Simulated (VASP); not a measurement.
# WS2 (Tungstenite): polarisation by the Berry phase

Wanted: a Born charge of WS2 (Tungstenite) from Berry phases. The cell has space group P6_3/mmc. The start is a cell from a database of measured crystal structures.

Main program and level: VASP 6.6.1; LDA, no spin polarisation; plane waves and PAW (W, S), in the first sound run; inputs show where later runs differ.

Report form: the programs' logs are mostly left out.

The database entry behind the starting cell differs from later determinations by our own check (an axis about 1.4 % long against later determinations), so it need not match the best structure at ambient conditions.

### Step 1. The structure

It takes space group P6_3/mmc (No. 194, hexagonal). The conventional cell has a = 3.180 Å, b = 3.180 Å, c = 12.500 Å, α = 90.00°, β = 90.00°, γ = 120.00°. Nearest to W lie 6 S at 2.41 Å. S has 3 W at 2.41 Å nearest. Farther neighbours and most contacts between anions are not listed.

Structure file:

```
W S
1.0
     3.18000    0.00000    0.00000
    -1.59000    2.75396    0.00000
     0.00000    0.00000   12.50000
W S
2 4
Direct
  0.33333 0.66667 0.25000
  0.66667 0.33333 0.75000
  0.33333 0.66667 0.62500
  0.66667 0.33333 0.12500
  0.33333 0.66667 0.87500
  0.66667 0.33333 0.37500
```

### Step 2. Relaxation

The atoms are relaxed first inside the given cell, which is kept (ISIF = 2), since the response to fields depends on the positions.

Input file INCAR:

```
SYSTEM = WS2
PREC = Accurate
ENCUT = 400
EDIFF = 1E-06
NELM = 100
ISMEAR = 0
SIGMA = 0.05
LREAL = .FALSE.
ALGO = Normal
GGA = CA
NBANDS = 24
LASPH = .TRUE.
LWAVE = .FALSE.
LCHARG = .FALSE.
KPAR = 2
IBRION = 2
NSW = 60
ISIF = 2
EDIFFG = -0.01
```

Input file POSCAR:

```
WS2
1.0
    3.1800000000      0.0000000000      0.0000000000
   -1.5900000000      2.7539607840      0.0000000000
    0.0000000000      0.0000000000     12.5000000000
W S
2 4
Direct
    0.3333333333      0.6666666667      0.2500000000
    0.6666666667      0.3333333333      0.7500000000
    0.3333333333      0.6666666667      0.6250000000
    0.6666666667      0.3333333333      0.1250000000
    0.3333333333      0.6666666667      0.8750000000
    0.6666666667      0.3333333333      0.3750000000
```

Input file KPOINTS:

```
Automatic mesh
0
Gamma
7 7 2
0 0 0
```

The projector-augmented-wave data sets are W and S (PBE family, release 64).

Launch:

```sh
mpirun -np 2 vasp_std
```

Elapsed: 37 s, on 2 MPI ranks of AMD EPYC 7R43, shared host; peak memory 0.33 GiB; 72 s of CPU time.

The PAW data sets were made with PBE, though LDA sets exist; this is a small mismatch. The data set W keeps the semicore shell frozen, which is cheaper and a little less accurate. The run keeps the 24 symmetry operations of its start, so it cannot find a distortion of lower symmetry.

The steps of the relaxation:

| step | energy less that of the first step (eV) | largest force (eV/Å) |
| --- | --- | --- |
| 1 | 0.0000 | 0.2680 |
| 2 | -0.0071 | 0.0048 |

The atoms that moved most (Å):

| atom | dx | dy | dz | length |
| --- | --- | --- | --- | --- |
| S3 | 0.000 | 0.000 | 0.013 | 0.013 |
| S5 | 0.000 | 0.000 | -0.013 | 0.013 |
| S6 | 0.000 | 0.000 | -0.013 | 0.013 |
| S4 | 0.000 | 0.000 | 0.013 | 0.013 |

Final coordinates:

```xyz
6
Lattice="3.1800 0.0000 0.0000 -1.5900 2.7540 0.0000 0.0000 0.0000 12.5000" Properties=species:S:1:pos:R:3 pbc="T T T"
W     0.0000    1.8360    3.1250
W     1.5900    0.9180    9.3750
S     0.0000    1.8360    7.8254
S     1.5900    0.9180    1.5754
S     0.0000    1.8360   10.9246
S     1.5900    0.9180    4.6746
```

This step gave:

```
free energy (TOTEN) : -52.6992 eV
Fermi energy        : 6.080 eV
pressure            : -3.642 GPa
```

At LDA, with these data sets, the largest force is down to 0.0048 eV/Å.

### Step 3. Ground state

This step: PBE, no spin polarisation; plane waves and PAW (W, S) (VASP 6.6.1).

A ground-state run shows first whether the cell has a gap, which the next steps need; its size sets how fine their mesh has to be.

Input file INCAR:

```
SYSTEM = WS2
PREC = Accurate
ENCUT = 400
EDIFF = 1E-07
NELM = 100
ISMEAR = 0
SIGMA = 0.01
LREAL = .FALSE.
ALGO = Normal
GGA = PE
NBANDS = 24
LASPH = .TRUE.
LORBIT = 11
LWAVE = .FALSE.
LCHARG = .FALSE.
KPAR = 2
```

Input file POSCAR:

```
WS2
1.0
    3.1800000000      0.0000000000      0.0000000000
   -1.5900000000      2.7539607840      0.0000000000
    0.0000000000      0.0000000000     12.5000000000
W S
2 4
Direct
    0.3333333333      0.6666666667      0.2500000000
    0.6666666667      0.3333333333      0.7500000000
    0.3333333333      0.6666666667      0.6260344509
    0.6666666667      0.3333333333      0.1260344509
    0.3333333333      0.6666666667      0.8739655491
    0.6666666667      0.3333333333      0.3739655491
```

Input file KPOINTS:

```
Automatic mesh
0
Gamma
9 9 2
0 0 0
```

Launch:

```sh
mpirun -np 2 vasp_std
```

Elapsed: 41 s, on 2 MPI ranks; peak memory 0.38 GiB; 78 s of CPU time.

The gap is read on the k-mesh alone, so it is an upper bound where the band edges lie off the mesh.

This step gave:

* free energy (TOTEN): -47.37 eV
* Fermi energy: 6.124 eV
* pressure: 2.984 GPa
* gap on the k-mesh: 1.108 eV
* least direct gap on the k-mesh: 1.704 eV

The cell has a gap of 1.11 eV on this mesh and a pressure of +3.0 GPa, which holds the misfit of the given cell and coordinates with this functional, and any error of cutoff, mesh and data sets. Spin-orbit coupling is left out, which can shift or reorder these edges. Forces of up to 0.34 eV/Å remain in these settings.

### Step 4. Linear response

Perturbation theory (LEPSILON) gives the dielectric tensor with local fields, and the Born charges.

Input file INCAR:

```
SYSTEM = WS2
PREC = Accurate
ENCUT = 400
EDIFF = 1E-08
NELM = 100
ISMEAR = 0
SIGMA = 0.01
LREAL = .FALSE.
ALGO = Normal
GGA = PE
NBANDS = 24
LASPH = .TRUE.
LWAVE = .FALSE.
LCHARG = .FALSE.
KPAR = 2
LEPSILON = .TRUE.
```

POSCAR is that of step 3.

Input file KPOINTS:

```
Automatic mesh
0
Gamma
15 15 4
0 0 0
```

Launch:

```sh
mpirun -np 2 vasp_std
```

It took 26 min on 2 MPI ranks; peak memory 1.6 GiB.

The run ended by itself, with its OUTCAR whole, just as its time limit came; it was counted as cut off, so this step lists no values.

### Step 5. Berry phase, displacement (A) -0.04

This step: PBE, no spin polarisation, displaced atoms; plane waves and PAW (W, S) (VASP 6.6.1).

One atom is moved along a line, and LCALCPOL gives the Berry-phase dipole at each place.

Edit INCAR of step 4 so:

```diff
@@ -15,2 +15,3 @@
 KPAR = 2
-LEPSILON = .TRUE.
+LCALCPOL = .TRUE.
+DIPOL = 0.125 0.125 0.125
```

Edit POSCAR of step 4 so:

```diff
@@ -8,3 +8,3 @@
 Direct
-    0.3333333333      0.6666666667      0.2500000000
+    0.3207547169      0.6666666667      0.2500000000
     0.6666666667      0.3333333333      0.7500000000
```

KPOINTS is that of step 4.

Launch:

```sh
mpirun -np 2 vasp_std
```

The job ended after 11 min (2 MPI ranks; peak memory 1.4 GiB; 22 min of CPU time).

This step gave:

| Item | Value |
| --- | --- |
| free energy (TOTEN) | -47.35 eV |
| Fermi energy | 6.153 eV |
| pressure | 3.042 GPa |
| dipole ionic | -7.395, -12.39, -56.25 e·Å |
| dipole electronic | 0.2630, 6.00e-5, 0 e·Å |
| polarization branch | -104.4, -181.4, -823.3 uC/cm², modulo the quantum |
| gap on the k-mesh | 1.091 eV |
| least direct gap on the k-mesh | 1.702 eV |

At -0.04 Å the ionic and electronic dipoles along x are -7.395 and 0.263 e Å.

### Step 6. Berry phase, displacement (A) -0.02

The next place on the path.

INCAR is that of step 5.

Edit POSCAR of step 5 so:

```diff
@@ -8,3 +8,3 @@
 Direct
-    0.3207547169      0.6666666667      0.2500000000
+    0.3270440251      0.6666666667      0.2500000000
     0.6666666667      0.3333333333      0.7500000000
```

KPOINTS is that of step 5.

Launch:

```sh
mpirun -np 2 vasp_std
```

It took 10 min on 2 MPI ranks; peak memory 1.3 GiB; 20 min of CPU time.

At -0.02 Å the ionic and electronic dipoles along x are -7.275 and 0.131 e Å.

### Step 7. Berry phase, displacement (A) 0

This step: PBE, no spin polarisation; plane waves and PAW (W, S) (VASP 6.6.1).

INCAR is that of step 6.

Edit POSCAR of step 6 so:

```diff
@@ -8,3 +8,3 @@
 Direct
-    0.3270440251      0.6666666667      0.2500000000
+    0.3333333333      0.6666666667      0.2500000000
     0.6666666667      0.3333333333      0.7500000000
```

KPOINTS is that of step 6.

Launch:

```sh
mpirun -np 2 vasp_std
```

Run time: 4.7 min. Hardware: 2 MPI ranks; peak memory 0.74 GiB.

At the undisplaced site the ionic and electronic dipoles along x are -7.155 and -0.000 e Å.

### Step 8. Berry phase, displacement (A) 0.02

This step: PBE, no spin polarisation, displaced atoms; plane waves and PAW (W, S) (VASP 6.6.1).

INCAR is that of step 7.

Edit POSCAR of step 7 so:

```diff
@@ -8,3 +8,3 @@
 Direct
-    0.3333333333      0.6666666667      0.2500000000
+    0.3396226415      0.6666666667      0.2500000000
     0.6666666667      0.3333333333      0.7500000000
```

KPOINTS is that of step 7.

Launch:

```sh
mpirun -np 2 vasp_std
```

Run time: 11 min. Hardware: 2 MPI ranks; peak memory 1.3 GiB; 21 min of CPU time.

At +0.02 Å the ionic and electronic dipoles along x are -7.035 and -0.131 e Å.

### Step 9. Berry phase, displacement (A) 0.04

INCAR is that of step 8.

Edit POSCAR of step 8 so:

```diff
@@ -8,3 +8,3 @@
 Direct
-    0.3396226415      0.6666666667      0.2500000000
+    0.3459119497      0.6666666667      0.2500000000
     0.6666666667      0.3333333333      0.7500000000
```

KPOINTS is that of step 8.

Launch:

```sh
mpirun -np 2 vasp_std
```

Elapsed: 10 min, on 2 MPI ranks; peak memory 1.4 GiB.

At +0.04 Å the ionic and electronic dipoles along x are -6.915 and -0.263 e Å.

### Step 10. Summary

This step: Born charge from Berry-phase polarisation, PBE; plane waves and PAW (VASP 6.6.1).

Derived from the runs above.

Numbers from this step:

```yaml
born_charge_column_from_the_berry_phase: -0.5744, 0, 0 e
force_constant: 22.14 eV/Å²
born_charge_column_from_linear_response: -0.5795, 0, 0 e
```

Table of change of polarisation, branches joined, x by displacement:

```csv
displacement (Å),"change of polarisation, branches joined, x (uC/cm²)"
-0.0400,0.337
-0.0200,0.168
0.0000,0
0.0200,-0.168
0.0400,-0.336
```

The energy above the lowest point by displacement:

```csv
displacement (Å),energy above the lowest point (meV)
-0.0400,17.7
-0.0200,4.43
0.0000,0
0.0200,4.43
0.0400,17.7
```

### Step 11. Outcome

| Item | Value |
| --- | --- |
| Born charge column from the Berry phase | -0.57, 0.00, 0.00 e |
| Born charge column from linear response | -0.58, 0.00, 0.00 e |
| force constant | 22.1 eV/Å² |

**Reading.** The Berry phase gives W1 a Born charge of -0.574 e along x. Linear response gives -0.580 e against -0.574 e, a difference of 0.005 e. The dipole is defined up to a lattice vector times e, so only its changes along the path are used. Charge and force constant come from straight lines through all places from -0.04 to +0.04 Å, so they hold the curvature of the path, and the values at the undisplaced site can differ by some per cent. The force constant is minus the slope of the force on the moved atom, whose periodic images move with it while all else is held. The mesh of the Berry phase wasn't tested for convergence. The run «linear response» had finished but was counted as cut off; its values appear only where a summary holds them. The atoms were relaxed with other settings, and carry forces of up to 0.34 eV/Å in the first static run, at PBE. Not tabulated here, as repeats of values shown or as unfit to read for their mesh, reference level or band range: gaps (relaxation).

[Lines on the potential files, build, host, timing and source positions are cut from VASP's logs without a mark.]

[Logs are printed without paths, hosts, clocks, repeated set-up lines and the standing remarks that a program may print on its own settings, such as how far it seeks lower states.]

[Hosts, paths, dates, database ids (printed as entryN), source tags and the programs' standing remarks are cut or masked in the printed files.]
